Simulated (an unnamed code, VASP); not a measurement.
# HfTe2: VASP beside the unnamed code, part 2 of 2

Aim: how closely do two programs agree when they are given the same cell, functional and k mesh? The cell is taken from a series of runs on this material, whose earlier steps may have relaxed, scaled, displaced or heated it; both programs get it as it stands.

VASP 6.6.1 and the unnamed code.

So far: Starting point; the unnamed code: zone-centre phonons, LDA.

### Step 3. VASP: zone-centre phonons, LDA

Level of this step: LDA; plane waves and PAW (Hf_pv, Te) (VASP).

The same cell, functional (in two slightly different forms) and mesh now go to VASP, with its own data sets.

Lines of VASP's logs that name or quote its potential files are left out.

File INCAR:

```
SYSTEM = HfTe2
PREC = Accurate
ENCUT = 500
EDIFF = 1E-08
NELM = 120
ISMEAR = 0
SIGMA = 0.01
LREAL = .FALSE.
ALGO = Normal
GGA = PW92
NBANDS = 17
LASPH = .TRUE.
LORBIT = 11
LWAVE = .FALSE.
LCHARG = .FALSE.
ISIF = 2
IBRION = 8
GGA_COMPAT = .FALSE.
EFERMI = MIDGAP
NELMDL = -8
KPAR = 2
```

File POSCAR:

```
HfTe2
1.0
    3.9159785178      0.0000000000      0.0000000000
   -1.9579892589      3.3913368771      0.0000000000
    0.0000000000      0.0000000000     31.0000000000
Hf Te
1 2
Direct
    0.3333333333      0.6666666667      0.3225806452
    0.6666666666      0.3333333334      0.3806102942
    0.6666666666      0.3333333334      0.2645509962
```

File KPOINTS:

```
Automatic mesh
0
Gamma
12 12 1
0 0 0
```

Potentials, in the order of the species: Hf_pv and Te (LDA family, release 64).

The run is started by

```
$ mpirun -np 2 vasp_std
```

Numbers of over 12 decimals in the logs are rounded to 6 here.

What it wrote:

```text
[banner, memory and clock lines left out]
running    2 mpi-ranks, on    1 nodes
 distrk:  each k-point on    1 cores,    2 groups
 distr:  one band on    1 cores,    1 groups

 POSCAR found type information on POSCAR HfTe
 POSCAR found :  2 types and       3 ions
|                                                                             |
|               ----> ADVICE to this user running VASP <----                  |
|                                                                             |
|     You enforced a specific xc type in the INCAR file but a different       |
|     [... a line on the potential file left out ...]
|     I HOPE YOU KNOW WHAT YOU ARE DOING!                                     |
|                                                                             |

 LDA part: xc-table for (Slater(with rela. corr.)+PW92), standard interpolation
 POSCAR, INCAR and KPOINTS ok, starting setup
 FFT: planning ... GRIDC
 FFT: planning ... GRID_SOFT
 FFT: planning ... GRID
 WAVECAR not read
 entering main loop
       N       E                     dE             d eps       ncg     rms          rms(c)
DAV:   1     0.963408147367E+02    0.96341E+02   -0.84280E+03   806   0.857E+02
DAV:   2    -0.104067403038E+02   -0.10675E+03   -0.10417E+03   901   0.149E+02
DAV:   3    -0.208794228191E+02   -0.10473E+02   -0.10435E+02   984   0.459E+01
DAV:   4    -0.211339251912E+02   -0.25450E+00   -0.25430E+00  1007   0.798E+00
DAV:   5    -0.211375991787E+02   -0.36740E-02   -0.36731E-02  1054   0.989E-01
DAV:   6    -0.211376677507E+02   -0.68572E-04   -0.68569E-04  1001   0.103E-01
DAV:   7    -0.211376691342E+02   -0.13835E-05   -0.13834E-05  1032   0.161E-02
DAV:   8    -0.211376691643E+02   -0.30099E-07   -0.29892E-07  1034   0.190E-03    0.408E+01
DAV:   9    -0.201672948666E+02    0.97037E+00   -0.34416E+00   726   0.773E+00    0.299E+01
DAV:  10    -0.201529689678E+02    0.14326E-01   -0.17278E+00   797   0.634E+00    0.121E+01
DAV:  11    -0.200541945743E+02    0.98774E-01   -0.39664E-01   782   0.284E+00    0.862E-01
DAV:  12    -0.200528962421E+02    0.12983E-02   -0.36786E-02   829   0.910E-01    0.888E-01
DAV:  13    -0.200531033796E+02   -0.20714E-03   -0.53761E-03   763   0.361E-01    0.371E-01
DAV:  14    -0.200530460696E+02    0.57310E-04   -0.62530E-04   764   0.130E-01    0.191E-01
[...]
DAV:  25    -0.200537022467E+02   -0.28968E-05   -0.88859E-08   754   0.658E-04    0.119E-03
DAV:  26    -0.200537026210E+02   -0.37422E-06   -0.15374E-09   696   0.186E-04    0.844E-04
DAV:  27    -0.200537039071E+02   -0.12861E-05   -0.24420E-08   537   0.401E-04    0.530E-04
DAV:  28    -0.200537040974E+02   -0.19031E-06   -0.22200E-10   682   0.125E-04    0.385E-04
DAV:  29    -0.200537043008E+02   -0.20344E-06   -0.64832E-10   546   0.112E-04    0.998E-05
DAV:  30    -0.200537043813E+02   -0.80471E-07    0.46283E-10   621   0.669E-05    0.381E-05
DAV:  31    -0.200537044092E+02   -0.27896E-07    0.90219E-10   545   0.346E-05    0.333E-05
DAV:  32    -0.200537044150E+02   -0.58280E-08    0.10425E-09   403   0.160E-05
   1 F= -.20053704E+02 E0= -.20053704E+02  d E =0.000000E+00
 Linear response reoptimize wavefunctions to high precision
DAV:   1    -0.200537044178E+02   -0.28058E-08    0.10514E-09   615   0.104E-05
DAV:   2    -0.200537044180E+02   -0.15825E-09    0.10674E-09   352   0.326E-06
DAV:   3    -0.200537044179E+02    0.72760E-10    0.10747E-09   337   0.185E-06
 Linear response DOF=           4
 Linear response progress:
  Degree of freedom:   1/  4
       N       E                     dE             d eps       ncg     rms          rms(c)
RMM:   1    -0.212737792077E+00   -0.21274E+00    0.47497E+00  2713   0.128E+01
RMM:   2    -0.221620597191E+00   -0.88828E-02   -0.38843E-02  3846   0.122E+00    0.569E-01
RMM:   3    -0.221375320057E+00    0.24528E-03   -0.23179E-03  5282   0.221E-01    0.267E-01
RMM:   4    -0.221110982872E+00    0.26434E-03   -0.21474E-04  5448   0.652E-02    0.168E-01
RMM:   5    -0.220900363248E+00    0.21062E-03   -0.34216E-05  5521   0.309E-02    0.249E-02
RMM:   6    -0.220872481788E+00    0.27881E-04   -0.31189E-06  5793   0.967E-03    0.396E-03
RMM:   7    -0.220873216508E+00   -0.73472E-06   -0.13844E-06  5764   0.323E-03    0.356E-03
RMM:   8    -0.220872318168E+00    0.89834E-06    0.14507E-06  5877   0.120E-03    0.160E-03
RMM:   9    -0.220871322920E+00    0.99525E-06    0.34586E-07  6011   0.565E-04    0.243E-04
RMM:  10    -0.220871225587E+00    0.97334E-07    0.14389E-07  5890   0.260E-04    0.806E-05
RMM:  11    -0.220871122065E+00    0.10352E-06    0.98852E-08  6054   0.131E-04    0.122E-04
RMM:  12    -0.220871048343E+00    0.73723E-07    0.17602E-07  6109   0.748E-05    0.533E-05
RMM:  13    -0.220871029897E+00    0.18446E-07    0.56709E-08  6012   0.448E-05    0.187E-05
RMM:  14    -0.220871005752E+00    0.24145E-07   -0.14563E-08  6109   0.295E-05    0.140E-05
RMM:  15    -0.220870994398E+00    0.11354E-07   -0.70763E-09  5142   0.178E-05    0.856E-06
RMM:  16    -0.220870989587E+00    0.48102E-08   -0.13902E-08  4384   0.114E-05    0.144E-05
 first order change of Fermi-energy  -0.10278E+01
 force on displaced ion       1 direction 1 :  -6.581  -0.001   0.000
 Linear response progress:
  Degree of freedom:   2/  4
       N       E                     dE             d eps       ncg     rms          rms(c)
RMM:   1    -0.253640189523E+00   -0.25364E+00    0.54216E+00   750   0.132E+01
RMM:   2    -0.263630754029E+00   -0.99906E-02   -0.44174E-02   978   0.124E+00    0.583E-01
RMM:   3    -0.262651206294E+00    0.97955E-03   -0.37606E-03  1301   0.260E-01    0.203E-01
RMM:   4    -0.262255431219E+00    0.39578E-03   -0.46955E-04  1378   0.876E-02    0.165E-01
RMM:   5    -0.262018759437E+00    0.23667E-03    0.85117E-05  1391   0.438E-02    0.899E-02
RMM:   6    -0.261929177158E+00    0.89582E-04   -0.70538E-05  1292   0.302E-02    0.948E-03
RMM:   7    -0.261930388150E+00   -0.12110E-05    0.36933E-05  1427   0.987E-03    0.973E-03
RMM:   8    -0.261937855921E+00   -0.74678E-05    0.49549E-05  1462   0.419E-03    0.869E-03
RMM:   9    -0.261946171164E+00   -0.83152E-05    0.28615E-05  1303   0.351E-03    0.118E-03
RMM:  10    -0.261944461812E+00    0.17094E-05    0.24567E-05  1384   0.184E-03    0.127E-03
RMM:  11    -0.261944521763E+00   -0.59950E-07    0.16799E-05  1417   0.989E-04    0.225E-04
RMM:  12    -0.261943556429E+00    0.96533E-06    0.67988E-06  1236   0.861E-04    0.136E-03
RMM:  13    -0.261943938657E+00   -0.38223E-06    0.50139E-06  1382   0.404E-04    0.924E-04
RMM:  14    -0.261943665465E+00    0.27319E-06    0.39820E-06  1353   0.234E-04    0.587E-04
RMM:  15    -0.261943740026E+00   -0.74561E-07    0.58573E-07  1288   0.209E-04    0.142E-04
RMM:  16    -0.261943697441E+00    0.42585E-07    0.52401E-07  1453   0.958E-05    0.907E-05
RMM:  17    -0.261943546078E+00    0.15136E-06    0.17641E-07  1344   0.738E-05    0.555E-05
RMM:  18    -0.261943500414E+00    0.45664E-07   -0.86209E-08  1361   0.479E-05    0.119E-05
RMM:  19    -0.261943444083E+00    0.56331E-07    0.22314E-07  1332   0.275E-05    0.243E-05
RMM:  20    -0.261943436645E+00    0.74376E-08    0.12151E-07  1255   0.192E-05    0.154E-05
RMM:  21    -0.261943432011E+00    0.46338E-08    0.14367E-07  1239   0.129E-05    0.939E-06
RMM:  22    -0.261943425844E+00    0.61669E-08    0.86079E-08  1283   0.897E-06    0.363E-06
 first order change of Fermi-energy   0.84565E-04
 force on displaced ion       1 direction 3 :   0.000  -0.000 -11.203
 Linear response progress:
  Degree of freedom:   3/  4
       N       E                     dE             d eps       ncg     rms          rms(c)
RMM:   1    -0.442037711416E-01   -0.44204E-01    0.44271E-02  6172   0.102E+00
RMM:   2    -0.450138255730E-01   -0.81005E-03   -0.21686E-03  4654   0.242E-01    0.255E-01
RMM:   3    -0.451103904750E-01   -0.96565E-04   -0.26573E-04  4345   0.867E-02    0.158E-01
RMM:   4    -0.453284861619E-01   -0.21810E-03   -0.10191E-04  4202   0.520E-02    0.838E-03
RMM:   5    -0.453147173761E-01    0.13769E-04   -0.53293E-06  4709   0.133E-02    0.501E-03
RMM:   6    -0.453023704447E-01    0.12347E-04   -0.77915E-07  4572   0.480E-03    0.305E-03
RMM:   7    -0.452999415401E-01    0.24289E-05   -0.70524E-08  4852   0.140E-03    0.135E-03
RMM:   8    -0.452996078037E-01    0.33374E-06   -0.70083E-09  5073   0.424E-04    0.383E-04
RMM:   9    -0.452998802605E-01   -0.27246E-06   -0.44613E-09  4839   0.152E-04    0.114E-04
RMM:  10    -0.452999281002E-01   -0.47840E-07    0.16988E-09  5038   0.441E-05    0.317E-05
RMM:  11    -0.452998894758E-01    0.38624E-07    0.22843E-09  4749   0.149E-05    0.237E-05
RMM:  12    -0.452998731191E-01    0.16357E-07   -0.30796E-09  4549   0.858E-06    0.668E-06
RMM:  13    -0.452998767725E-01   -0.36534E-08    0.14581E-09  4681   0.315E-06    0.219E-06
 first order change of Fermi-energy   0.57401E+00
 force on displaced ion       2 direction 1 :  -2.209   0.001   0.002
 Linear response progress:
  Degree of freedom:   4/  4
       N       E                     dE             d eps       ncg     rms          rms(c)
RMM:   1    -0.794991529235E-01   -0.79499E-01    0.60806E-02  1545   0.106E+00
RMM:   2    -0.794045874786E-01    0.94565E-04   -0.24408E-03  1230   0.253E-01    0.404E-01
RMM:   3    -0.791838848626E-01    0.22070E-03   -0.51217E-04  1105   0.104E-01    0.228E-01
RMM:   4    -0.791282595131E-01    0.55625E-04   -0.12739E-04  1061   0.510E-02    0.712E-02
RMM:   5    -0.791194406439E-01    0.88189E-05   -0.26638E-05  1112   0.230E-02    0.154E-02
RMM:   6    -0.791110934577E-01    0.83472E-05   -0.15016E-06  1138   0.706E-03    0.776E-03
RMM:   7    -0.791080688618E-01    0.30246E-05   -0.26458E-07  1138   0.330E-03    0.234E-03
RMM:   8    -0.791097905087E-01   -0.17216E-05   -0.10433E-07  1107   0.122E-03    0.178E-03
RMM:   9    -0.791116926330E-01   -0.19021E-05   -0.34865E-08  1182   0.850E-04    0.446E-04
RMM:  10    -0.791120826356E-01   -0.39000E-06   -0.84999E-09  1155   0.377E-04    0.212E-04
RMM:  11    -0.791129873142E-01   -0.90468E-06   -0.23469E-08  1163   0.382E-04    0.128E-04
RMM:  12    -0.791133474517E-01   -0.36014E-06   -0.56746E-09  1169   0.196E-04    0.105E-04
RMM:  13    -0.791141492741E-01   -0.80182E-06   -0.26501E-08  1207   0.348E-04    0.126E-04
RMM:  14    -0.791142365259E-01   -0.87252E-07   -0.87390E-09  1215   0.138E-04    0.120E-04
 first order change of Fermi-energy   0.96218E+00
 force on displaced ion       2 direction 3 :  -0.000  -0.000  -8.706
 Linear response finished
```

OUTCAR, selected parts (step 3):

```text
ion  position               nearest neighbor table
   1  0.333  0.667  0.323-   2 2.89   3 2.89   2 2.89   3 2.89   2 2.89   3 2.89
   2  0.667  0.333  0.381-   1 2.89   1 2.89   1 2.89   3 3.60
   3  0.667  0.333  0.265-   1 2.89   1 2.89   1 2.89   2 3.60

  LATTYP: Found a hexagonal cell.
 ALAT       =     3.9159785178
 C/A-ratio  =     7.9162844891

 Subroutine GETGRP returns: Found 12 space group operations
 (whereof  6 operations were pure point group operations)

The static configuration has the point symmetry C_3v.
 The point group associated with its full space group is D_3h.

 Found     19 irreducible k-points:

   k-points           NKPTS =     19   k-points in BZ     NKDIM =     19   number of bands    NBANDS=     17

   dimension x,y,z NGX =    30 NGY =   30 NGZ =  240
   dimension x,y,z NGXF=    60 NGYF=   60 NGZF=  480

   ENCUT  =  500.0 eV  36.75 Ry    6.06 a.u.   7.14  7.14 56.52*2*pi/ulx,y,z

   NELECT =      22.0000    total number of electrons

 k-points in reciprocal lattice and weights: Automatic mesh
   0.00000000  0.00000000  0.00000000       0.007
   0.08333333  0.00000000  0.00000000       0.042
   0.16666667  0.00000000  0.00000000       0.042
   0.25000000  0.00000000  0.00000000       0.042
   0.33333333  0.00000000  0.00000000       0.042
   0.41666667  0.00000000  0.00000000       0.042
   0.50000000  0.00000000  0.00000000       0.021
   0.08333333  0.08333333  0.00000000       0.042
   0.16666667  0.08333333  0.00000000       0.083
[...]
0.33333333  0.25000000  0.00000000       0.083
   0.33333333  0.33333333  0.00000000       0.014

 average (electrostatic) potential at core
       1 -46.4099       2 -97.5458       3 -97.5458

  Total       -1.9882527     -1.9882527      0.0345054      0.0000000     -0.0000000      0.0000000
  in kB       -7.7376529     -7.7376529      0.1342843      0.0000000     -0.0000000      0.0000000
  external PRESSURE =      -5.1136738 kB  Pullay stress =       0.0000000 kB

  energy-cutoff  :      500.00
  volume of cell :      411.69
      direct lattice vectors                 reciprocal lattice vectors
     3.915978518  0.000000000  0.000000000     0.255364016  0.147434483  0.000000000
    -1.957989259  3.391336877  0.000000000     0.000000000  0.294868966  0.000000000
     0.000000000  0.000000000 31.000000000     0.000000000  0.000000000  0.032258065

 POSITION                                       TOTAL-FORCE (eV/Angst)
 -----------------------------------------------------------------------------------
     -0.00000      2.26089     10.00000         0.000000      0.000000      0.000000
      1.95799      1.13045     11.79892        -0.000000     -0.000000      0.011508
      1.95799      1.13045      8.20108        -0.000000     -0.000000     -0.011508
 -----------------------------------------------------------------------------------
    total drift:                                0.000000     -0.000000     -0.000003

 Eigenvectors and eigenvalues of the dynamical matrix
 ----------------------------------------------------

   1 f  =    5.105741 THz    32.080318 2PiTHz  170.309191 cm-1    21.115639 meV
             X         Y         Z           dx          dy          dz
     -0.000000  2.260891 10.000000    -0.000000   -0.000000   -0.767107
      1.957989  1.130446 11.798919     0.000000    0.000000    0.453623
      1.957989  1.130446  8.201081     0.000000    0.000000    0.453623

   2 f  =    4.756165 THz    29.883864 2PiTHz  158.648576 cm-1    19.669908 meV
             X         Y         Z           dx          dy          dz
     -0.000000  2.260891 10.000000    -0.000000   -0.000000   -0.000000
      1.957989  1.130446 11.798919     0.000000    0.000000    0.707107
      1.957989  1.130446  8.201081     0.000000   -0.000000   -0.707107

   3 f  =    3.915027 THz    24.598837 2PiTHz  130.591230 cm-1    16.191242 meV
             X         Y         Z           dx          dy          dz
     -0.000000  2.260891 10.000000     0.000025    0.766753    0.000000
      1.957989  1.130446 11.798919    -0.000015   -0.453922    0.000000
      1.957989  1.130446  8.201081    -0.000015   -0.453922    0.000000

   4 f  =    3.915027 THz    24.598837 2PiTHz  130.591230 cm-1    16.191242 meV
             X         Y         Z           dx          dy          dz
     -0.000000  2.260891 10.000000    -0.766753    0.000025    0.000000
      1.957989  1.130446 11.798919     0.453922   -0.000015   -0.000000
      1.957989  1.130446  8.201081     0.453922   -0.000015    0.000000

   5 f  =    1.464563 THz     9.202121 2PiTHz   48.852563 cm-1     6.056943 meV
             X         Y         Z           dx          dy          dz
     -0.000000  2.260891 10.000000    -0.000000   -0.000000    0.000000
      1.957989  1.130446 11.798919     0.000035    0.707107    0.000000
      1.957989  1.130446  8.201081    -0.000035   -0.707107    0.000000

   6 f  =    1.464563 THz     9.202121 2PiTHz   48.852563 cm-1     6.056943 meV
             X         Y         Z           dx          dy          dz
     -0.000000  2.260891 10.000000     0.000000    0.000000    0.000000
      1.957989  1.130446 11.798919    -0.707107    0.000035    0.000000
      1.957989  1.130446  8.201081     0.707107   -0.000035    0.000000

   7 f/i=    0.000071 THz     0.000447 2PiTHz    0.002374 cm-1     0.000294 meV
             X         Y         Z           dx          dy          dz
     -0.000000  2.260891 10.000000    -0.000000    0.000000   -0.641520
      1.957989  1.130446 11.798919    -0.000000    0.000000   -0.542426
      1.957989  1.130446  8.201081    -0.000000    0.000000   -0.542426

   8 f/i=    0.002105 THz     0.013226 2PiTHz    0.070214 cm-1     0.008705 meV
             X         Y         Z           dx          dy          dz
     -0.000000  2.260891 10.000000    -0.499776   -0.402883   -0.000000
      1.957989  1.130446 11.798919    -0.422104   -0.340269   -0.000000
      1.957989  1.130446  8.201081    -0.422104   -0.340269   -0.000000

   9 f/i=    0.002105 THz     0.013226 2PiTHz    0.070214 cm-1     0.008705 meV
             X         Y         Z           dx          dy          dz
     -0.000000  2.260891 10.000000     0.402883   -0.499776   -0.000000
      1.957989  1.130446 11.798919     0.340269   -0.422104   -0.000000
      1.957989  1.130446  8.201081     0.340269   -0.422104   -0.000000

 ELASTIC MODULI CONTR FROM IONIC RELAXATION (kBar)
 Direction    XX          YY          ZZ          XY          YZ          ZX
 --------------------------------------------------------------------------------
 XX         -36.5240    -12.9702    -85.7774      0.0000      0.0000     -0.0000
 YY         -12.9702    -36.5240    -85.7774     -0.0000     -0.0000     -0.0000
 ZZ         -85.7774    -85.7774   -297.3178     -0.0000     -0.0000     -0.0000
 XY           0.0000     -0.0000     -0.0000    -11.7769     -0.0000      0.0000
 YZ           0.0000     -0.0000     -0.0000     -0.0000    -23.7547     -0.0000
 ZX          -0.0000     -0.0000     -0.0000      0.0000     -0.0000    -17.0557
 --------------------------------------------------------------------------------
```

Harder data sets than Hf_pv exist (the GW ones), and pressures, volumes and forces can shift noticeably with them.

### Step 4. Side by side

Known differences besides the potentials themselves: fixed occupations in the unnamed code, narrow Gaussian smearing in VASP; the unnamed code cuts the interaction across the vacuum, VASP repeats the sheet without a dipole correction; the data sets hold 58 valence electrons in the unnamed code (on its PAW soft_1 files) and 22 in VASP; the cutoff is 420 eV in the unnamed code and 500 eV in VASP; VASP's log shows a relativistic correction to its local exchange, the unnamed code's none. Total energies have different zeros and are not compared.

Compared:

```csv
quantity,unnamed code,VASP,difference
optical mode 1 to 2 (cm⁻¹),50.0,48.9,+1.2
optical mode 3 to 4 (cm⁻¹),130.8,130.6,+0.12 %
optical mode 5 (cm⁻¹),158.0,158.6,-0.40 %
optical mode 6 (cm⁻¹),171.3,170.3,+0.61 %
```

Modes are paired by rising frequency, not by their patterns, so a pair may set unlike modes beside each other; they are those without the splitting of longitudinal modes. Where the cell holds vacuum, a pressure given here is an average over it and none of the material.

### Step 5. Outcome

```json
{
  "r.m.s. difference of the optical zone-centre modes, each program's sorted by frequency (zone-centre phonons, LDA)": "0.84 cm⁻¹",
  "difference in optical mode 6 (zone-centre phonons, LDA)": "+0.6 %"
}
```

In words: The r.m.s. difference of the optical zone-centre modes, each program's sorted by frequency is 0.84 cm⁻¹ (zone-centre phonons, LDA). The data sets hold unlike numbers of valence electrons (58 in the unnamed code and 22 in VASP), so part of the differences may come from the potentials. Among the rows given in per cent, the largest difference of the zone-centre phonons, LDA pair is in optical mode 6, +0.6 %. How closely two codes agree says nothing of how well the functional describes the real material.

[Lines on the potential files, build, host, timing and source positions are cut from VASP's logs without a mark.]

[Logs are printed without paths, hosts, clocks, repeated set-up lines and the standing remarks that a program may print on its own settings, such as how far it seeks lower states.]

[Hosts, paths, dates, database ids (printed as entryN), source tags and the programs' standing remarks are cut or masked in the printed files.]

[VASP runs that did not converge can be left out without a line of their own.]
